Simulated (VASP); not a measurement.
# SrSnAu (P1) in VASP: single point with PBE

Aim: the single point of SrSnAu with PBE.

All numbers are computed with VASP 6.6.1; they aren't measurements. Logs are shortened: lines on timing, memory, paths and dates and some standing lists are left out, and cuts for length are marked.

### 1 The cell of the first run

The typed cell holds 6 atoms: a = 4.763 Å, b = 4.759 Å, c = 8.795 Å, α = 89.90°, β = 89.75°, γ = 59.90°.

### 2 Single point, PBE

POSCAR

```
SrSnAu
1.0
    2.3786781800      4.1262283000      0.0105628600
   -2.3751856700      4.1242118300      0.0043275400
    0.0112831000      0.0155568000      8.7953424600
Sr Au Sn
2 2 2
Direct
    0.3164190000      0.3534810000      0.2402520000
    0.6243110000      0.6954380000      0.7578550000
    0.0025220000      0.9893030000      0.9990910000
    0.0125430000      0.0042460000      0.4987040000
    0.3500820000      0.3170370000      0.7514600000
    0.6788190000      0.6674230000      0.2502000000
```

INCAR.step1

```
SYSTEM = SrSnAu
ALGO = Normal
EDIFF = 1E-6
ENCUT = 520
GGA = PE
ISIF = 2
ISMEAR = -1
LASPH = .TRUE.
LCHARG = .TRUE.
LMAXMIX = 4
LREAL = .FALSE.
LWAVE = .FALSE.
NBANDS = 44
NELM = 100
PREC = Accurate
SIGMA = 0.114
```

KPOINTS.step1

```
Automatic mesh
0
Gamma
  5 5 2
  0.5 0 0
```

INCAR.step2

```
SYSTEM = SrSnAu
ALGO = Normal
EDIFF = 1E-6
ENCUT = 520
GGA = PE
ICHARG = 11
ISIF = 2
ISMEAR = -5
LASPH = .TRUE.
LCHARG = .FALSE.
LMAXMIX = 4
LORBIT = 11
LREAL = .FALSE.
LWAVE = .FALSE.
NBANDS = 44
NEDOS = 1001
NELM = 100
PREC = Accurate
SIGMA = 0.114
```

KPOINTS.step2

```
k-points
0
G
  8 8 3
  0 0 0
```

Potentials or basis: VASP PAW PBE potentials, release 64 (Sr_sv, Au, Sn_d).

Launch:

```sh
$ cat potpaw_PBE.64/Sr_sv/POTCAR potpaw_PBE.64/Au/POTCAR potpaw_PBE.64/Sn_d/POTCAR > POTCAR
$ cp INCAR.step1 INCAR
$ cp KPOINTS.step1 KPOINTS
$ mpirun -np 1 vasp_std > vasp.out
$ cp INCAR.step2 INCAR
$ cp KPOINTS.step2 KPOINTS
$ mpirun -np 1 vasp_std > vasp.out
```

OUTCAR:

```text
SYSTEM = SrSnAu
   EDIFF = 1E-6
   ENCUT = 520
   GGA = PE
   ICHARG = 11
   ISIF = 2
   ISMEAR = -5
   LASPH = .TRUE.
   LORBIT = 11
   LREAL = .FALSE.
   NELM = 100
   PREC = Accurate

 ion  position               nearest neighbor table
   1  0.316  0.353  0.240-   6 2.63   6 2.79   6 2.83   3 3.37   4 3.51   3 3.52   4 3.52   3 3.53
                             4 3.67   5 4.30   2 5.01   2 5.03   2 5.12
   2  0.624  0.695  0.758-   5 2.57   5 2.70   5 2.99   3 3.32   4 3.41   3 3.50   3 3.60   4 3.65
                             4 3.67   6 4.34   1 5.01   1 5.03   1 5.12
   3  0.003  0.989  0.999-   2 3.32   1 3.37   6 3.45   5 3.47   2 3.50   1 3.52   5 3.52   1 3.53
                             5 3.53   6 3.56   6 3.56   2 3.60
   4  0.013  0.004  0.499-   2 3.41   5 3.49   6 3.50   6 3.50   5 3.51   1 3.51   1 3.52   6 3.53
                             5 3.60   2 3.65   1 3.67   2 3.67
   5  0.350  0.317  0.751-   2 2.57   2 2.70   2 2.99   3 3.47   4 3.49   4 3.51   3 3.52   3 3.53
                             4 3.60   1 4.30
   6  0.679  0.667  0.250-   1 2.63   1 2.79   1 2.83   3 3.45   4 3.50   4 3.50   4 3.53   3 3.56
                             3 3.56   2 4.34

  Warning from LATTYP: Got some problem with cell dimensions!
  Tried to take original basis but could not verify dimensions!
  LATTYP: Found a triclinic cell.
 ALAT       =     4.7627703537
 B/A-ratio  =     0.9981309225
 C/A-ratio  =     1.8466906448
 COS(alpha) =     0.0025952230
 COS(beta)  =     0.0043908437
 COS(gamma) =     0.4998015522

  Lattice vectors:

 A1 = (  -2.3786781800,  -4.1262283000,  -0.0105628600)
 A2 = (  -4.7538638500,  -0.0020164700,  -0.0062353200)
 A3 = (  -0.0112831000,  -0.0155568000,  -8.7953424600)

Analysis of symmetry for initial positions (statically):
=====================================================================
 Subroutine PRICEL returns:
 Original cell was already a primitive cell.

 Routine SETGRP: Setting up the symmetry group for a
 triclinic supercell.

 Subroutine GETGRP returns: Found  1 space group operations
 (whereof  1 operations were pure point group operations)
 out of a pool of  2 trial point group operations.

The static configuration has the point symmetry C_1 .

Analysis of symmetry for dynamics (positions and initial velocities):
=====================================================================
 Subroutine PRICEL returns:
 Original cell was already a primitive cell.

 Routine SETGRP: Setting up the symmetry group for a
 triclinic supercell.

 Subroutine GETGRP returns: Found  1 space group operations
 (whereof  1 operations were pure point group operations)
 out of a pool of  2 trial point group operations.

The dynamic configuration has the point symmetry C_1 .

 Subroutine INISYM returns: Found  1 space group operations
 (whereof  1 operations are pure point group operations),
 and found     1 'primitive' translations

----------------------------------------------------------------------------------------

                                     Primitive cell

  volume of cell :     172.4823

  direct lattice vectors                    reciprocal lattice vectors
     2.378678180  4.126228300  0.010562860     0.210304464  0.121117504 -0.000484016
    -2.375185670  4.124211830  0.004327540    -0.210406727  0.121294623  0.000055380
     0.011283100  0.015556800  8.795342460    -0.000149042 -0.000205138  0.113697093

  length of vectors
     4.762770354  4.759269788  8.795363455     0.242688384  0.242864940  0.113697376

  position of ions in fractional coordinates (direct lattice)
     0.316419000  0.353481000  0.240252000
     0.624311000  0.695438000  0.757855000
     0.002522000  0.989303000  0.999091000
     0.012543000  0.004246000  0.498704000
     0.350082000  0.317037000  0.751460000
     0.678819000  0.667423000  0.250200000

  ion indices of the primitive-cell ions
   primitive index   ion index
                 1           1
                 2           2
                 3           3
                 4           4
                 5           5
                 6           6

----------------------------------------------------------------------------------------

 KPOINTS: k-points

Automatic generation of k-mesh.
 Grid dimensions read from file:
 generate k-points for:    8    8    3

 Generating k-lattice:

  Cartesian coordinates                     Fractional coordinates (reciprocal lattice)
     0.026288058  0.015139688 -0.000060502     0.125000000 -0.000000000  0.000000000
    -0.026300841  0.015161828  0.000006922     0.000000000  0.125000000  0.000000000
    -0.000049681 -0.000068379  0.037899031     0.000000000  0.000000000  0.333333333

  Length of vectors
     0.030336048  0.030358118  0.037899125

  Shift w.r.t. Gamma in fractional coordinates (k-lattice)
     0.000000000  0.000000000  0.000000000

 TETIRR: Found    576 inequivalent tetrahedra from     1152

 Subroutine IBZKPT returns following result:
 ===========================================

 Found     98 irreducible k-points:

 Following reciprocal coordinates:
            Coordinates               Weight
  0.000000  0.000000  0.000000      1.000000
  0.125000  0.000000  0.000000      2.000000
  0.250000  0.000000  0.000000      2.000000
  0.375000  0.000000 -0.000000      2.000000
  0.500000  0.000000  0.000000      1.000000
  0.000000  0.125000 -0.000000      2.000000
[... 16 lines left out ...]
  0.125000  0.375000 -0.000000      2.000000
  0.250000  0.375000 -0.000000      2.000000
 [... further k-points ...]
   k-points           NKPTS =     98   k-points in BZ     NKDIM =     98   number of bands    NBANDS=     44
   number of dos      NEDOS =   1001   number of ions     NIONS =      6
   total plane-waves  NPLWV =  90720
   dimension x,y,z NGX =    36 NGY =   36 NGZ =   70
   dimension x,y,z NGXF=    72 NGYF=   72 NGZF=  140
   ions per type =               2   2   2
   NGX,Y,Z   is equivalent  to a cutoff of  12.57, 12.58, 13.23 a.u.
   NGXF,Y,Z  is equivalent  to a cutoff of  25.13, 25.15, 26.46 a.u.
 SYSTEM =  SrSnAu
   PREC   = accura    normal or accurate (medium, high low for compatibility)
   ISTART =      0    job   : 0-new  1-cont  2-samecut
   ICHARG =     11    charge: 1-file 2-atom 10-const
   ISPIN  =      1    spin polarized calculation?
   LNONCOLLINEAR =      F non collinear calculations
   LSORBIT =      F    spin-orbit coupling
   LASPH  =      T    aspherical Exc in radial PAW
   ENCUT  =  520.0 eV  38.22 Ry    6.18 a.u.   8.86  8.85 16.35*2*pi/ulx,y,z
   NELM   =    100;   NELMIN=  2; NELMDL=  0     # of ELM steps
   EDIFF  = 0.1E-05   stopping-criterion for ELM
   LREAL  =      F    real-space projection
[... 7 lines left out ...]
   TEBEG  =    0.0;   TEEND  =   0.0 temperature during run
   PSTRESS=    0.0 pullay stress
   NELECT =      70.0000    total number of electrons
   NUPDOWN=      -1.0000    fix difference up-down
   EMIN   =  10.00;   EMAX   =-10.00  energy-range for DOS
   EFERMI =   0.00;   METHOD = LEGACY
   ISMEAR =    -5;   SIGMA  =   0.11  broadening in eV -4-tet -1-fermi 0-gaus
   EFERMI_NEDOS =   21; number of points for ismear=-14 and -15
   IALGO  =     38    algorithm
   IMIX   =      4    mixing-type and parameters
     AMIX     =   0.40;   BMIX     =  1.00
     AMIX_MAG =   1.60;   BMIX_MAG =  1.00
  volume/ion in A,a.u.               =      28.75       193.99
  Fermi-wavevector in a.u.,A,eV,Ry     =   1.212065  2.290471 19.988352  1.469102
  Thomas-Fermi vector in A             =   2.347561
   LORBIT       =     11    0 simple, 1 ext, 2 COOP (PROOUT), +10 PAW based schemes
   GGA     = PE    functional components
   LHFCALC =     F    Hartree Fock is set to
   AEXX    =    0.0000 exact exchange contribution
   IVDW    =     0    specifies the selected vdW correction
   LEPSILON=     F    determine dielectric tensor
   LRPA    =     F    only Hartree local field effects (RPA)
 non-spin polarized calculation
 Fermi weights with tetrahedron method with Bloechl corrections
  energy-cutoff  :      520.00
  volume of cell :      172.48
 maximum number of plane-waves:      4676

 number of electron      70.0000006 magnetization

 Free energy of the ion-electron system (eV)
  ---------------------------------------------------
  ext. energy  EPLUGINS =         0.00000000
  ---------------------------------------------------
  free energy    TOTEN  =       -14.50654763 eV

  energy without entropy =      -14.50654763  energy(sigma->0) =      -14.50654763

 E-fermi :   4.7841     XC(G=0):  -9.6999

 val. band max:        4.8998880631   @ k =  -0.0000  -0.3750   0.3333
 cond. band min:       4.5506908662   @ k =  -0.2500   0.3750  -0.0000
 fundamental gap:     -0.3491971969
 Fermi energy:         4.7840920897

 k-point     1 :       0.0000    0.0000    0.0000
  band No.  band energies     occupation
      1     -30.4335      2.00000
      2     -30.3697      2.00000
      3     -16.9617      2.00000
      4     -16.8964      2.00000
      5     -16.8563      2.00000
      6     -16.8100      2.00000
[... 36 lines left out ...]
     43       8.8287      0.00000
     44       8.9646      0.00000

 k-point     2 :       0.1250    0.0000    0.0000
  band No.  band energies     occupation
      1     -30.4329      2.00000
      2     -30.3689      2.00000
      3     -16.9571      2.00000
      4     -16.8902      2.00000
      5     -16.8467      2.00000
      6     -16.8031      2.00000
[... 1026 lines left out ...]
 k-point    24 :       0.2500    0.3750   -0.0000
  band No.  band energies     occupation
      1     -30.4280      2.00000
      2     -30.3663      2.00000
      3     -16.9704      2.00000
      4     -16.8349      2.00000
      5     -16.8197      2.00000
      6     -16.7517      2.00000
[... 36 lines left out ...]
     43       8.7902      0.00000
     44       9.4479      0.00000

 [... further k-points ...]

------------------------ aborting loop because EDIFF is reached ----------------------------------------

  FORCE on cell =-STRESS in cart. coord.  units (eV):
  Direction    XX          YY          ZZ          XY          YZ          ZX
  --------------------------------------------------------------------------------------
  -------------------------------------------------------------------------------------
  Total       16.6488206     16.0830779    -12.5075463     -2.4480485     -0.0595389      0.0286678
  in kB      154.6498968    149.3947473   -116.1818484    -22.7397757     -0.5530528      0.2662934
  external PRESSURE =      62.6209319 kB  Pullay stress =       0.0000000 kB

 VOLUME and BASIS-vectors are now :
 -----------------------------------------------------------------------------
  energy-cutoff  :      520.00
  volume of cell :      172.48
      direct lattice vectors                 reciprocal lattice vectors
     2.378678180  4.126228300  0.010562860     0.210304464  0.121117504 -0.000484016
    -2.375185670  4.124211830  0.004327540    -0.210406727  0.121294623  0.000055380
     0.011283100  0.015556800  8.795342460    -0.000149042 -0.000205138  0.113697093

 POSITION                                       TOTAL-FORCE (eV/Angst)
 -----------------------------------------------------------------------------------
     -0.08421      2.76719      2.11797         1.519171      0.635524     -0.165251
     -0.15821      5.45597      6.67520         2.722148     -0.063642      0.096018
     -2.33251      4.10604      8.79166        -0.079747     -0.003154     -0.000900
      0.02538      0.07702      4.38642        -0.021465     -0.011326     -0.024150
      0.08819      2.76374      6.61442        -2.624644      0.108084     -0.186257
      0.03226      5.55745      2.21065        -1.515462     -0.665486      0.280540
 -----------------------------------------------------------------------------------
    total drift:                                0.003086      0.000636      0.002228

  FREE ENERGIE OF THE ION-ELECTRON SYSTEM (eV)
  ---------------------------------------------------
  free  energy   TOTEN  =       -14.5065476317 eV

  energy  without entropy=      -14.5065476317  energy(sigma->0) =      -14.50654763

 total charge

# of ion       s       p       d       tot
------------------------------------------
    1        2.040   5.775   0.389   8.204
    2        2.042   5.777   0.400   8.219
    3        0.661   0.158   8.735   9.554
    4        0.643   0.144   8.744   9.531
    5        1.319   1.093   9.955  12.367
    6        1.314   1.095   9.951  12.360
--------------------------------------------------
tot          8.020  14.042  38.173  60.234
```

Wall time 19 min (1 thread of Intel Xeon Platinum 8259CL at 2.50GHz (Skylake/Cascade Lake), shared host); peak memory 0.76 GiB.

What came out:

| Property | Result |
| --- | --- |
| Valence electrons inside the program's atomic spheres | Sr 8.20, 8.22; Au 9.55, 9.53; Sn 12.37, 12.36 |

Levels at points of the mesh, in eV from the Fermi level:
```tsv
k point	band 32	band 33	band 34	band 35	band 36	band 37	band 38	band 39
(0.00, 0.00, 0.00)	-1.50	-0.91	-0.74	0.06	0.16	0.36	2.83	3.42
(0.50, 0.00, 0.00)	-2.43	-1.86	-1.58	0.19	1.17	1.28	1.60	1.74
(0.00, 0.50, 0.00)	-2.42	-1.85	-1.61	0.14	1.14	1.35	1.50	1.64
(0.50, 0.50, 0.00)	-2.40	-1.87	-1.66	0.14	1.12	1.32	1.40	1.73
```

Caveat: spin-orbit coupling is left out, which moves the levels of the heavy elements.
